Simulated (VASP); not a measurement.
Input for VASP

INCAR:
```
SYSTEM = Tb
PREC = Accurate
ENCUT = 400
EDIFF = 1E-6
NELM = 100
ALGO = Normal
LREAL = .FALSE.
LASPH = .TRUE.
ISMEAR = 1
SIGMA = 0.1
GGA = PE
LMAXMIX = 6
LWAVE = .FALSE.
LCHARG = .FALSE.
ISIF = 2
```

POSCAR:
```
Tb
1
    1.7999720737    -3.1177111188     0.0000000000
    1.8000318866     3.1176629410     0.0000000000
    0.0000000000     0.0000000000     5.6899213899
Tb
2
Direct
  0.3333330000   0.6666670000   0.2500000000
  0.6666670000   0.3333330000   0.7500000000
```

### KPOINTS
```
Automatic mesh
0
Gamma
9 9 5
0 0 0
```

POTCAR, in this order: Tb_3 (PBE.64 set). Program: vasp_std.

Problem. One choice in this input is risky. Which, and does it do harm here?

Solution. The risk: the lattice vectors carry noise near SYMPREC. Here it does no harm: the run (PBE GGA, plane waves, VASP's PBE PAW potentials (set 64)) converges to almost the same energy and pressure (0.36 against 0.37 GPa) as with clean lattice vectors.
File OSZICAR:
```
       N       E                     dE             d eps       ncg     rms          rms(c)
DAV:   1     0.356328654464E+02    0.35633E+02   -0.78910E+03   936   0.102E+03
DAV:   2    -0.741612522607E+01   -0.43049E+02   -0.42060E+02  1056   0.223E+02
DAV:   3    -0.907281980303E+01   -0.16567E+01   -0.15360E+01  1264   0.275E+01
DAV:   4    -0.910588070929E+01   -0.33061E-01   -0.32714E-01  1071   0.402E+00
DAV:   5    -0.910684179780E+01   -0.96109E-03   -0.96044E-03  1335   0.541E-01    0.232E+01
DAV:   6    -0.910928666955E+01   -0.24449E-02   -0.20993E-02  1124   0.122E+00    0.139E+01
DAV:   7    -0.911819074049E+01   -0.89041E-02   -0.38663E-02  1137   0.167E+00    0.223E-01
DAV:   8    -0.911788213525E+01    0.30861E-03   -0.21119E-03  1101   0.373E-01    0.588E-02
DAV:   9    -0.911788880676E+01   -0.66715E-05   -0.20253E-04  1166   0.112E-01    0.315E-02
DAV:  10    -0.911788275425E+01    0.60525E-05   -0.31592E-05  1111   0.417E-02    0.402E-02
DAV:  11    -0.911788380165E+01   -0.10474E-05   -0.43546E-06  1076   0.157E-02    0.144E-03
DAV:  12    -0.911788412947E+01   -0.32782E-06   -0.37550E-07   638   0.541E-03
   1 F= -.91178841E+01 E0= -.91194646E+01  d E =0.474138E-02
```

The compound is Tb in the hcp structure. The cell was not relaxed at this level. The 4f electrons are frozen in the core of the lanthanide potential and the run is not spin-polarised, so the 4f levels and the magnetism of Tb are missing.
